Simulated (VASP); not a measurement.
# B9CN9O2 in VASP: notebook

Runs on B9CN9O2. Level: PBEsol. Tasks: single point.

All numbers are computed with VASP 6.6.1; they aren't measurements. Logs are shortened: lines on timing, memory, paths and dates and some standing lists are left out, and cuts for length are marked.

**1. Starting point**

The cell holds a slab with vacuum, 21 atoms: a = 7.530 Å, b = 7.530 Å, c = 13.000 Å, α = 90.00°, β = 90.00°, γ = 120.00°.

The cell was built by a generator and needn't be a form met in nature.

**2. Single point, PBEsol**

Contents of INCAR:

```
SYSTEM = B9CN9O2
PREC     = Accurate       ! precision mode
ENCUT    = 520            ! plane-wave cutoff, eV
EDIFF    = 1E-7           ! SCF threshold, eV
ISMEAR   = -1             ! smearing method
SIGMA    = 0.02           ! smearing width, eV
LREAL    = Auto         
LASPH    = .TRUE.         ! aspherical terms in the spheres
NELM     = 100            ! most SCF steps
ALGO     = Fast           ! electronic algorithm
ISIF     = 2              ! what is computed and relaxed
LWAVE    = .FALSE.        ! write WAVECAR
LCHARG   = .TRUE.         ! write CHGCAR
GGA      = PS             ! functional
LELF     = .TRUE.         ! ELF
LVHAR    = .TRUE.       
NBANDS   = 60             ! bands
```

Contents of KPOINTS:

```
Automatic mesh
0
G
  2 2 1
  0 0 0
```

Contents of POSCAR:

```
B9CN9O2
1.0
    7.5300000000      0.0000000000      0.0000000000
   -3.7650000000      6.5211710000      0.0000000000
    0.0000000000      0.0000000000     13.0000000000
B N C O
9 9 1 2
Direct
    0.0023260488      0.0019718851      0.0617680000
    0.0022376513      0.3353541872      0.0620857692
    0.0023105151      0.6686220926      0.0617909231
    0.3356418188      0.0019505699      0.0618503846
    0.3356337141      0.3352597256      0.0616624615
    0.3355140447      0.6686777574      0.0621602308
    0.6689601861      0.0020879686      0.0621656154
    0.6689893032      0.3353045028      0.0617741538
    0.6690753891      0.6685536999      0.0615646923
    0.2245186341      0.1130832177      0.0617106923
    0.2245300264      0.4464356172      0.0621499231
    0.2245128394      0.7797568872      0.0617692308
    0.5578560051      0.1130899650      0.0618493077
    0.5578235960      0.4463951336      0.0613892308
    0.5578884176      0.7797114966      0.0624785385
    0.8911773506      0.1130904250      0.0620877692
    0.8911799555      0.4464236561      0.0617776923
    0.8912132096      0.7797772823      0.0615243077
    0.5643936952      0.6802877888      0.3353824615
    0.4657754098      0.7600432499      0.3411713077
    0.6630316547      0.6004880105      0.3298877692
```

Potentials or basis: VASP PAW PBE potentials, release 64 (B, N, C, O).

Launch:

```console
cat potpaw_PBE.64/B/POTCAR potpaw_PBE.64/N/POTCAR potpaw_PBE.64/C/POTCAR potpaw_PBE.64/O/POTCAR > POTCAR
mpirun -np 1 vasp_std > vasp.out
```

OUTCAR:

```text
SYSTEM = B9CN9O2
   PREC = Accurate
   ENCUT = 520
   EDIFF = 1E-7
   ISMEAR = -1
   LREAL = Auto
   LASPH = .TRUE.
   NELM = 100
   ISIF = 2
   GGA = PS

 ion  position               nearest neighbor table
   1  0.002  0.002  0.062-  10 1.45  18 1.45  16 1.45
   2  0.002  0.335  0.062-  17 1.45  16 1.45  11 1.45
   3  0.002  0.669  0.062-  17 1.45  12 1.45  18 1.45
   4  0.336  0.002  0.062-  12 1.45  13 1.45  10 1.45
   5  0.336  0.335  0.062-  10 1.45  14 1.45  11 1.45
   6  0.336  0.669  0.062-  12 1.45  11 1.45  15 1.45
[... 10 lines left out ...]
  17  0.891  0.446  0.062-   2 1.45   8 1.45   3 1.45
  18  0.891  0.780  0.062-   9 1.45   1 1.45   3 1.45
  19  0.564  0.680  0.335-  20 1.17  21 1.17
  20  0.466  0.760  0.341-  19 1.17
  21  0.663  0.600  0.330-  19 1.17

  LATTYP: Found a hexagonal cell.
 ALAT       =     7.5300000000
 C/A-ratio  =     1.7264276228

  Lattice vectors:

 A1 = (   7.5300000000,   0.0000000000,   0.0000000000)
 A2 = (  -3.7650000000,   6.5211710000,   0.0000000000)
 A3 = (   0.0000000000,   0.0000000000,  13.0000000000)

Analysis of symmetry for initial positions (statically):
=====================================================================
 Subroutine PRICEL returns:
 Original cell was already a primitive cell.

 Routine SETGRP: Setting up the symmetry group for a
 hexagonal supercell.

 Subroutine GETGRP returns: Found  1 space group operations
 (whereof  1 operations were pure point group operations)
 out of a pool of 24 trial point group operations.

The static configuration has the point symmetry C_1 .

Analysis of symmetry for dynamics (positions and initial velocities):
=====================================================================
 Subroutine PRICEL returns:
 Original cell was already a primitive cell.

 Routine SETGRP: Setting up the symmetry group for a
 hexagonal supercell.

 Subroutine GETGRP returns: Found  1 space group operations
 (whereof  1 operations were pure point group operations)
 out of a pool of 24 trial point group operations.

The dynamic configuration has the point symmetry C_1 .

 Subroutine INISYM returns: Found  1 space group operations
 (whereof  1 operations are pure point group operations),
 and found     1 'primitive' translations

----------------------------------------------------------------------------------------

                                     Primitive cell

  volume of cell :     638.3574

  direct lattice vectors                    reciprocal lattice vectors
     7.530000000  0.000000000  0.000000000     0.132802125  0.076673346  0.000000000
    -3.765000000  6.521171000  0.000000000     0.000000000  0.153346692  0.000000000
     0.000000000  0.000000000 13.000000000     0.000000000  0.000000000  0.076923077

  length of vectors
     7.530000000  7.529999748 13.000000000     0.153346687  0.153346692  0.076923077

  position of ions in fractional coordinates (direct lattice)
     0.002326049  0.001971885  0.061768000
     0.002237651  0.335354187  0.062085769
     0.002310515  0.668622093  0.061790923
     0.335641819  0.001950570  0.061850385
     0.335633714  0.335259726  0.061662461
     0.335514045  0.668677757  0.062160231
[... 13 lines left out ...]
     0.465775410  0.760043250  0.341171308
     0.663031655  0.600488011  0.329887769

  ion indices of the primitive-cell ions
   primitive index   ion index
                 1           1
                 2           2
                 3           3
                 4           4
                 5           5
                 6           6
[... 13 lines left out ...]
                20          20
                21          21

----------------------------------------------------------------------------------------

 KPOINTS: Automatic mesh

Automatic generation of k-mesh.
 Grid dimensions read from file:
 generate k-points for:    2    2    1

 Generating k-lattice:

  Cartesian coordinates                     Fractional coordinates (reciprocal lattice)
[... 43 lines left out ...]
 RMM-DIIS sequential band-by-band and
  energy-cutoff  :      520.00
  volume of cell :      638.36
 maximum number of plane-waves:     17178
   NGX = 29   NGY = 29   NGZ = 49

 number of electron      87.9999996 magnetization

 Free energy of the ion-electron system (eV)
  ---------------------------------------------------
  ext. energy  EPLUGINS =         0.00000000
  ---------------------------------------------------
  free energy    TOTEN  =      -188.21512060 eV

  energy without entropy =     -188.21512060  energy(sigma->0) =     -188.21512060

 E-fermi :  -2.9578     XC(G=0):  -3.9219

 val. band max:       -3.4969049220   @ k =   0.0000   0.0000   0.0000
 cond. band min:       0.9501705363   @ k =   0.0000   0.0000   0.0000
 fundamental gap:      4.4470754583
 Fermi energy:        -2.9577608512

 k-point     1 :       0.0000    0.0000    0.0000
  band No.  band energies     occupation
      1     -26.7112      2.00000
      2     -25.7096      2.00000
      3     -21.0881      2.00000
      4     -19.1545      2.00000
      5     -19.1487      2.00000
      6     -19.1452      2.00000
[... 48 lines left out ...]
     55       3.5155      0.00000
     56       3.5171      0.00000

 k-point     2 :       0.5000    0.0000    0.0000
  band No.  band energies     occupation
      1     -26.7114      2.00000
      2     -25.7097      2.00000
      3     -20.5638      2.00000
      4     -20.5589      2.00000
      5     -19.5770      2.00000
      6     -19.5744      2.00000
[... 48 lines left out ...]
     55       3.1516      0.00000
     56       3.5587      0.00000

 k-point     3 :       0.0000    0.5000    0.0000
  band No.  band energies     occupation
      1     -26.7113      2.00000
      2     -25.7098      2.00000
      3     -20.5631      2.00000
      4     -20.5596      2.00000
      5     -19.5772      2.00000
      6     -19.5743      2.00000
[... 48 lines left out ...]
     55       3.1376      0.00000
     56       3.6510      0.00000

 k-point     4 :       0.5000    0.5000    0.0000
  band No.  band energies     occupation
      1     -26.7113      2.00000
      2     -25.7097      2.00000
      3     -20.5683      2.00000
      4     -20.5543      2.00000
      5     -19.5762      2.00000
      6     -19.5754      2.00000
[... 48 lines left out ...]
     55       3.2594      0.00000
     56       3.5793      0.00000
 [bands above 56 left out]

------------------------ aborting loop because EDIFF is reached ----------------------------------------

  FORCE on cell =-STRESS in cart. coord.  units (eV):
  Direction    XX          YY          ZZ          XY          YZ          ZX
  --------------------------------------------------------------------------------------
  -------------------------------------------------------------------------------------
  Total       -1.0276576     -2.0048075     -0.2387264     -0.6369250      0.0718767     -0.1239543
  in kB       -2.5792600     -5.0317533     -0.5991658     -1.5985822      0.1803992     -0.3111058
  external PRESSURE =      -2.7367264 kB  Pullay stress =       0.0000000 kB

 VOLUME and BASIS-vectors are now :
 -----------------------------------------------------------------------------
  energy-cutoff  :      520.00
  volume of cell :      638.36
      direct lattice vectors                 reciprocal lattice vectors
     7.530000000  0.000000000  0.000000000     0.132802125  0.076673346  0.000000000
    -3.765000000  6.521171000  0.000000000     0.000000000  0.153346692  0.000000000
     0.000000000  0.000000000 13.000000000     0.000000000  0.000000000  0.076923077

 POSITION                                       TOTAL-FORCE (eV/Angst)
 -----------------------------------------------------------------------------------
      0.01009      0.01286      0.80298         0.002137     -0.001007     -0.001482
     -1.24576      2.18690      0.80711        -0.002060      0.000194     -0.006016
     -2.49996      4.36020      0.80328         0.000297     -0.001833     -0.001857
      2.52004      0.01272      0.80405         0.001683     -0.001283      0.002157
      1.26507      2.18629      0.80161         0.001996     -0.001922      0.001823
      0.00885      4.36056      0.80808        -0.000637      0.000087     -0.004459
[... 13 lines left out ...]
      0.64573      4.95637      4.43523        -0.638052      0.315771      0.047651
      2.73179      3.91588      4.28854         0.627269     -0.310952     -0.046042
 -----------------------------------------------------------------------------------
    total drift:                               -0.014776      0.008845      0.002162

  FREE ENERGIE OF THE ION-ELECTRON SYSTEM (eV)
  ---------------------------------------------------
  free  energy   TOTEN  =      -188.2151205982 eV

  energy  without entropy=     -188.2151205982  energy(sigma->0) =     -188.21512060
```

It took 6.1 min on 1 thread of Intel Xeon Platinum 8259CL at 2.50GHz (Skylake/Cascade Lake), shared host; peak memory 0.72 GiB.

What came out:

| Quantity | Value |
| --- | --- |
| Free energy | -188.2151 eV |
| Largest force | 0.714 eV/Å |
| Band gap on the k mesh | 4.45 eV, direct |

Forces in eV/Å, atoms in the order of the input:
```
B    0.002 -0.001 -0.001
B   -0.002  0.000 -0.006
B    0.000 -0.002 -0.002
B    0.002 -0.001  0.002
B    0.002 -0.002  0.002
B   -0.001  0.000 -0.004
B    0.000  0.001 -0.004
B    0.002  0.001 -0.002
B    0.004 -0.001  0.011
N    0.001  0.000 -0.001
N    0.001 -0.001  0.002
N    0.002 -0.001  0.001
N    0.002 -0.001  0.001
N   -0.001 -0.001 -0.005
N    0.002 -0.001  0.000
N    0.001  0.000  0.004
N    0.002 -0.001  0.002
N    0.001  0.000 -0.004
C   -0.008  0.007  0.002
O   -0.638  0.316  0.048
O    0.627 -0.311 -0.046
```

Caveat: the k mesh is coarse (spacing up to 0.48 Å⁻¹), so the values aren't converged; the standard files for N, O and F lose accuracy on very short bonds; the PAW data sets were made with another functional, which shifts forces and pressure a little.

**3. Single point, PBEsol**

Contents of INCAR:

```
SYSTEM = B9CN9O2
ALGO = Fast
EDIFF = 1E-6
ENCUT = 520
GGA = PS
ISIF = 2
ISMEAR = -1
LASPH = .TRUE.
LCHARG = .FALSE.
LREAL = Auto
LWAVE = .FALSE.
NBANDS = 60
NELM = 100
PREC = Accurate
SIGMA = 0.02
```

Contents of KPOINTS:

```
k-points
0
G
  2 2 1
  0 0 0
```

Contents of POSCAR:

```
B9CN9O2
1.0
    7.5300000000      0.0000000000      0.0000000000
   -3.7650000000      6.5211710000      0.0000000000
    0.0000000000      0.0000000000     13.0000000000
B N C O
9 9 1 2
Direct
    0.0026609323      0.0020891953      0.0629123077
    0.0025638764      0.3355107541      0.0631825385
    0.0026170432      0.6687889338      0.0628120769
    0.3359587657      0.0021143442      0.0629426923
    0.3360012145      0.3354149124      0.0628694615
    0.3357922291      0.6688150027      0.0633011538
    0.6692882085      0.0022842523      0.0633374615
    0.6692988392      0.3354696572      0.0628160000
    0.6694293752      0.6686558288      0.0629906154
    0.2248449454      0.1132380979      0.0628297692
    0.2248564554      0.4465912641      0.0633450769
    0.2248317629      0.7799065536      0.0627920000
    0.5581803037      0.1132445384      0.0628838462
    0.5581591935      0.4465369793      0.0624784615
    0.5582027015      0.7798702104      0.0639776923
    0.8914984386      0.1132367178      0.0633103077
    0.8915096004      0.4465737825      0.0628770000
    0.8915419289      0.7799244952      0.0625694615
    0.5624446811      0.7349440768      0.3284556154
    0.4683331524      0.8193908732      0.3347015385
    0.6565756561      0.6504307279      0.3226153846
```

Potentials or basis: VASP PAW PBE potentials, release 64 (B, N, C, O).

Launch:

```console
cat potpaw_PBE.64/B/POTCAR potpaw_PBE.64/N/POTCAR potpaw_PBE.64/C/POTCAR potpaw_PBE.64/O/POTCAR > POTCAR
mpirun -np 1 vasp_std > vasp.out
```

Wall time 6.4 min (1 thread of Intel Xeon Platinum 8259CL at 2.50GHz (Skylake/Cascade Lake), shared host); peak memory 0.73 GiB.

The run converged. Its results:

```yaml
Free_energy: -188.2199 eV
Largest_force: 0.712 eV/Å
Band_gap_on_the_k_mesh: 4.46 eV, direct
```

Forces in eV/Å, atoms in the order of the input:
```
B    0.001 -0.001  0.002
B   -0.003  0.000  0.003
B    0.000 -0.002  0.001
B    0.001 -0.002  0.001
B    0.002 -0.001  0.002
B   -0.002  0.001 -0.003
B   -0.002  0.001 -0.002
B    0.002  0.002 -0.001
B    0.003 -0.002 -0.002
N    0.000  0.000 -0.001
N    0.000  0.000  0.000
N    0.001 -0.001  0.000
N    0.001 -0.001  0.000
N   -0.001  0.000  0.000
N    0.001 -0.001  0.003
N    0.000 -0.001  0.000
N    0.001 -0.001 -0.002
N   -0.001  0.000  0.000
C    0.006  0.005 -0.006
O   -0.627  0.335  0.048
O    0.619 -0.330 -0.045
```

Levels at points of the mesh, in eV from the valence-band top:
| k point | band 40 | band 41 | band 42 | band 43 | band 44 | band 45 | band 46 | band 47 | band 48 | band 49 |
| --- | --- | --- | --- | --- | --- | --- | --- | --- | --- | --- |
| (0.00, 0.00, 0.00) | -2.55 | -1.33 | -1.33 | -0.01 | 0.00 | 4.46 | 4.61 | 4.61 | 5.48 | 5.52 |
| (0.50, 0.00, 0.00) | -1.10 | -1.08 | -1.08 | -1.07 | -0.91 | 4.71 | 5.11 | 5.37 | 5.39 | 5.41 |
| (0.00, 0.50, 0.00) | -1.10 | -1.08 | -1.07 | -1.07 | -0.91 | 4.71 | 5.12 | 5.36 | 5.39 | 5.41 |
| (0.50, 0.50, 0.00) | -1.10 | -1.08 | -1.07 | -1.07 | -0.91 | 4.71 | 5.04 | 5.36 | 5.39 | 5.42 |

Caveat: the k mesh is coarse (spacing up to 0.48 Å⁻¹), so the values aren't converged; the standard files for N, O and F lose accuracy on very short bonds; the PAW data sets were made with another functional, which shifts forces and pressure a little. PBEsol gaps usually lie below the measured ones, often by a third to a half.

**4. Single point, PBEsol**

Contents of INCAR:

```
SYSTEM = B9CN9O2
PREC     = Accurate       ! precision mode
ENCUT    = 520            ! plane-wave cutoff, eV
EDIFF    = 1E-6           ! SCF threshold, eV
ISMEAR   = -1             ! smearing method
SIGMA    = 0.02           ! smearing width, eV
LREAL    = Auto         
LASPH    = .TRUE.         ! aspherical terms in the spheres
NELM     = 100            ! most SCF steps
ALGO     = Fast           ! electronic algorithm
ISIF     = 2              ! what is computed and relaxed
LWAVE    = .FALSE.        ! write WAVECAR
LCHARG   = .FALSE.        ! write CHGCAR
GGA      = PS             ! functional
NBANDS   = 60             ! bands
```

Contents of KPOINTS:

```
Automatic mesh
0
G
  2 2 1
  0 0 0
```

Contents of POSCAR:

```
B9CN9O2
1.0
    7.5300000000      0.0000000000      0.0000000000
   -3.7650000000      6.5211710000      0.0000000000
    0.0000000000      0.0000000000     13.0000000000
B N C O
9 9 1 2
Direct
    0.0008566583      0.0012779913      0.0637500769
    0.0007690894      0.3347182584      0.0638670000
    0.0008015240      0.6679972048      0.0636165385
    0.3341451278      0.0013269089      0.0637317692
    0.3341759472      0.3346164362      0.0637431538
    0.3339710031      0.6680054855      0.0640629231
    0.6674565084      0.0015077047      0.0640224615
    0.6674797630      0.3346724078      0.0636123846
    0.6676064797      0.6678759076      0.0640506923
    0.2230311100      0.1124417685      0.0635986154
    0.2230356663      0.4457892609      0.0640030000
    0.2230122977      0.7791074640      0.0635730769
    0.5563660323      0.1124704443      0.0635301538
    0.5563567825      0.4457634986      0.0635261538
    0.5563782648      0.7791079240      0.0649644615
    0.8896778219      0.1124313409      0.0640591538
    0.8896977612      0.4457745396      0.0636093846
    0.8897164476      0.7791139045      0.0634811538
    0.5733523782      0.7952317153      0.3235263846
    0.4814661026      0.8824126832      0.3236431538
    0.6652364949      0.7080551944      0.3240288462
```

Launch:

```console
cat potpaw_PBE.64/B/POTCAR potpaw_PBE.64/N/POTCAR potpaw_PBE.64/C/POTCAR potpaw_PBE.64/O/POTCAR > POTCAR
mpirun -np 1 vasp_std > vasp.out
```

Run time: 6.3 min. Hardware: 1 thread of Intel Xeon Platinum 8259CL at 2.50GHz (Skylake/Cascade Lake), shared host; peak memory 0.72 GiB.

Results (log left out):

| Quantity | Value |
| --- | --- |
| Free energy | -188.2216 eV |
| Largest force | 0.718 eV/Å |
| Band gap on the k mesh | 4.47 eV, direct |

Forces in eV/Å, atoms in the order of the input:
```
B    0.004 -0.005  0.002
B   -0.005  0.003  0.000
B   -0.001 -0.001  0.000
B    0.002  0.002  0.002
B    0.007  0.000  0.000
B   -0.010 -0.001 -0.001
B   -0.006  0.010 -0.001
B   -0.003  0.002 -0.002
B    0.010 -0.007  0.001
N   -0.002  0.001  0.003
N    0.000  0.003  0.005
N    0.005 -0.002 -0.002
N    0.003 -0.003 -0.005
N   -0.003  0.000  0.001
N   -0.002  0.000 -0.006
N   -0.002 -0.001  0.004
N    0.003 -0.002  0.003
N   -0.002  0.002 -0.002
C   -0.006  0.005  0.004
O   -0.619  0.346 -0.003
O    0.627 -0.349 -0.002
```

Levels at points of the mesh, in eV from the valence-band top:
| k point | band 40 | band 41 | band 42 | band 43 | band 44 | band 45 | band 46 | band 47 | band 48 | band 49 |
| --- | --- | --- | --- | --- | --- | --- | --- | --- | --- | --- |
| (0.00, 0.00, 0.00) | -2.54 | -1.33 | -1.33 | -0.01 | 0.00 | 4.47 | 4.60 | 4.61 | 5.50 | 5.53 |
| (0.50, 0.00, 0.00) | -1.10 | -1.08 | -1.08 | -1.07 | -0.91 | 4.71 | 5.13 | 5.35 | 5.37 | 5.41 |
| (0.00, 0.50, 0.00) | -1.10 | -1.08 | -1.08 | -1.07 | -0.91 | 4.71 | 5.13 | 5.36 | 5.37 | 5.41 |
| (0.50, 0.50, 0.00) | -1.10 | -1.09 | -1.07 | -1.06 | -0.92 | 4.72 | 5.05 | 5.33 | 5.37 | 5.42 |

Caveat: the k mesh is coarse (spacing up to 0.48 Å⁻¹), so the values aren't converged; the standard files for N, O and F lose accuracy on very short bonds; the PAW data sets were made with another functional, which shifts forces and pressure a little. PBEsol gaps usually lie below the measured ones, often by a third to a half.
